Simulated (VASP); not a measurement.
A VASP calculation is set up with these files.

**POSCAR**
```
SmMg3
1
    0.0000000000     3.6749600000     3.6749600000
    3.6749600000     0.0000000000     3.6749600000
    3.6749600000     3.6749600000     0.0000000000
Sm Mg
1 3
Direct
  0.0000000000   0.0000000000   0.0000000000
  0.5000000000   0.5000000000   0.5000000000
  0.7500000000   0.7500000000   0.7500000000
  0.2500000000   0.2500000000   0.2500000000
```

File KPOINTS:
```
Automatic mesh
0
Gamma
6 6 6
0 0 0
```

### INCAR
```
SYSTEM = SmMg3
PREC = Accurate
ENCUT = 400
EDIFF = 1E-6
NELM = 60
ALGO = Normal
LREAL = .FALSE.
LASPH = .TRUE.
ISMEAR = 1
SIGMA = 0.1
GGA = PE
LMAXMIX = 6
LWAVE = .FALSE.
LCHARG = .FALSE.
ISIF = 2
IMIX = 1
AMIX = 1.2
BMIX = 0.0001
```

POTCAR, in this order: Sm_3 Mg (PBE.64 set). Program: vasp_std.

Question: What happens when VASP runs on this input?

Answer: There is a fault: simple mixing (IMIX = 1) with AMIX above 1 overshoots. The run did not converge; its last values are not results. Against the sound run, the energy per atom (σ→0) falls by 287.859 eV/atom; the pressure decreases by 97.13 GPa.

### standard output
```
...
DAV:  21    -0.139355731096E+04   -0.22953E+03   -0.19333E+04   728   0.278E+02    0.107E+02
DAV:  22    -0.117506614277E+04    0.21849E+03   -0.14505E+04   664   0.590E+02    0.108E+02
DAV:  23    -0.140939192384E+04   -0.23433E+03   -0.19794E+04   716   0.274E+02    0.109E+02
DAV:  24    -0.118768121921E+04    0.22171E+03   -0.14645E+04   672   0.593E+02    0.109E+02
DAV:  25    -0.140397813316E+04   -0.21630E+03   -0.19548E+04   736   0.278E+02    0.105E+02
DAV:  26    -0.116016620338E+04    0.24381E+03   -0.14214E+04   656   0.587E+02    0.105E+02
DAV:  27    -0.140339065299E+04   -0.24322E+03   -0.19549E+04   728   0.276E+02    0.104E+02
DAV:  28    -0.116276298968E+04    0.24063E+03   -0.14210E+04   684   0.587E+02    0.104E+02
DAV:  29    -0.141368380162E+04   -0.25092E+03   -0.19754E+04   740   0.275E+02    0.107E+02
DAV:  30    -0.119106492457E+04    0.22262E+03   -0.14704E+04   664   0.591E+02    0.108E+02
DAV:  31    -0.141333450756E+04   -0.22227E+03   -0.19889E+04   752   0.279E+02    0.106E+02
DAV:  32    -0.116301476349E+04    0.25032E+03   -0.14250E+04   660   0.589E+02    0.106E+02
DAV:  33    -0.139557664526E+04   -0.23256E+03   -0.19101E+04   720   0.276E+02    0.109E+02
DAV:  34    -0.118305949895E+04    0.21252E+03   -0.14572E+04   672   0.594E+02    0.109E+02
DAV:  35    -0.140173321917E+04   -0.21867E+03   -0.19340E+04   712   0.274E+02    0.107E+02
DAV:  36    -0.116401410885E+04    0.23772E+03   -0.14244E+04   664   0.592E+02    0.107E+02
DAV:  37    -0.140070336051E+04   -0.23669E+03   -0.19395E+04   736   0.274E+02    0.109E+02
DAV:  38    -0.118933762560E+04    0.21137E+03   -0.14619E+04   668   0.593E+02    0.110E+02
DAV:  39    -0.140936704184E+04   -0.22003E+03   -0.19821E+04   744   0.276E+02    0.107E+02
DAV:  40    -0.116513546181E+04    0.24423E+03   -0.14317E+04   652   0.588E+02    0.106E+02
DAV:  41    -0.138619822694E+04   -0.22106E+03   -0.19154E+04   712   0.270E+02    0.106E+02
DAV:  42    -0.117640533952E+04    0.20979E+03   -0.14460E+04   684   0.590E+02    0.107E+02
DAV:  43    -0.140810537664E+04   -0.23170E+03   -0.19678E+04   744   0.278E+02    0.105E+02
DAV:  44    -0.116629421726E+04    0.24181E+03   -0.14346E+04   676   0.589E+02    0.104E+02
DAV:  45    -0.140405195217E+04   -0.23776E+03   -0.19654E+04   720   0.272E+02    0.104E+02
DAV:  46    -0.117840247455E+04    0.22565E+03   -0.14558E+04   696   0.587E+02    0.104E+02
DAV:  47    -0.141409776525E+04   -0.23570E+03   -0.19877E+04   760   0.277E+02    0.103E+02
DAV:  48    -0.115765238756E+04    0.25645E+03   -0.14171E+04   672   0.585E+02    0.102E+02
DAV:  49    -0.140698989910E+04   -0.24934E+03   -0.19834E+04   752   0.272E+02    0.109E+02
DAV:  50    -0.119610468992E+04    0.21089E+03   -0.14718E+04   668   0.594E+02    0.110E+02
DAV:  51    -0.140890137710E+04   -0.21280E+03   -0.19450E+04   736   0.273E+02    0.110E+02
DAV:  52    -0.119551957264E+04    0.21338E+03   -0.14745E+04   676   0.594E+02    0.110E+02
DAV:  53    -0.141409030390E+04   -0.21857E+03   -0.19972E+04   760   0.276E+02    0.107E+02
DAV:  54    -0.117939383655E+04    0.23470E+03   -0.14461E+04   668   0.589E+02    0.106E+02
DAV:  55    -0.141220741184E+04   -0.23281E+03   -0.19828E+04   744   0.274E+02    0.106E+02
DAV:  56    -0.116885840080E+04    0.24335E+03   -0.14247E+04   664   0.589E+02    0.106E+02
DAV:  57    -0.140378966493E+04   -0.23493E+03   -0.19331E+04   728   0.277E+02    0.108E+02
DAV:  58    -0.119609819407E+04    0.20769E+03   -0.14709E+04   684   0.592E+02    0.109E+02
DAV:  59    -0.141480653158E+04   -0.21871E+03   -0.19960E+04   760   0.276E+02    0.106E+02
DAV:  60    -0.116103832266E+04    0.25377E+03   -0.14226E+04   656   0.588E+02

 -----------------------------------------------------------------------------
|                                                                             |
|           W    W    AA    RRRRR   N    N  II  N    N   GGGG   !!!           |
|           W    W   A  A   R    R  NN   N  II  NN   N  G    G  !!!           |
|           W    W  A    A  R    R  N N  N  II  N N  N  G       !!!           |
|           W WW W  AAAAAA  RRRRR   N  N N  II  N  N N  G  GGG   !            |
|           WW  WW  A    A  R   R   N   NN  II  N   NN  G    G                |
|           W    W  A    A  R    R  N    N  II  N    N   GGGG   !!!           |
|                                                                             |
|     The electronic self-consistency was not achieved in the given           |
|     number of steps (NELM). The forces and other quantities evaluated       |
|     might not be reliable so examine the results carefully. If you find     |
|     spurious results, we suggest increasing NELM, if you were close to      |
|     convergence or switching to a different ALGO or adjusting the           |
|     density mixing parameters otherwise.                                    |
|                                                                             |
 -----------------------------------------------------------------------------

   1 F= -.11610383E+04 E0= -.11610390E+04  d E =0.208089E-02
```

### OUTCAR
```
------------------------ aborting loop EDIFF was not reached (unconverged)  ----------------------------
  FORCE on cell =-STRESS in cart. coord.  units (eV):
  Direction    XX          YY          ZZ          XY          YZ          ZX
  --------------------------------------------------------------------------------------
  Total      -60.0159132    -60.0159132    -60.0159132     -0.0000000     -0.0000000      0.0000000
  in kB     -968.6996805   -968.6996805   -968.6996805     -0.0000000     -0.0000000      0.0000000
  external PRESSURE =    -968.6996805 kB  Pullay stress =       0.0000000 kB
  volume of cell :       99.26
      direct lattice vectors                 reciprocal lattice vectors
     0.000000000  3.674960000  3.674960000    -0.136055903  0.136055903  0.136055903
     3.674960000  0.000000000  3.674960000     0.136055903 -0.136055903  0.136055903
     3.674960000  3.674960000  0.000000000     0.136055903  0.136055903 -0.136055903
 POSITION                                       TOTAL-FORCE (eV/Angst)
 -----------------------------------------------------------------------------------
      0.00000      0.00000      0.00000         0.000000      0.000000      0.000000
      3.67496      3.67496      3.67496         0.000000      0.000000      0.000000
      5.51244      5.51244      5.51244         0.000000      0.000000      0.000000
      1.83748      1.83748      1.83748        -0.000000     -0.000000     -0.000000
 -----------------------------------------------------------------------------------
    total drift:                               -0.000000     -0.000000      0.000000
  FREE ENERGIE OF THE ION-ELECTRON SYSTEM (eV)
  ---------------------------------------------------
  free  energy   TOTEN  =     -1161.0383226582 eV

  energy  without entropy=    -1161.0404035490  energy(sigma->0) =    -1161.03901629
```
(Selected blocks of OUTCAR.)

To mend it, remove IMIX, remove AMIX, remove BMIX.

The mended run (PBE GGA, plane waves, VASP's PBE PAW potentials (set 64)) converges, and its OSZICAR ends with
```
   1 F= -.96040814E+01 E0= -.96028772E+01  d E =-.361277E-02
```

The structure comes from a computed database's SmMg3 entry (Fm-3m); how it stands against other phases isn't given here. The cell was not relaxed at this level. The electron count is odd and the run is not spin-polarised, which forces a metal. The 4f electrons are frozen in the core of the lanthanide potential, so 4f levels, which can set the real gap, and their magnetism are missing.
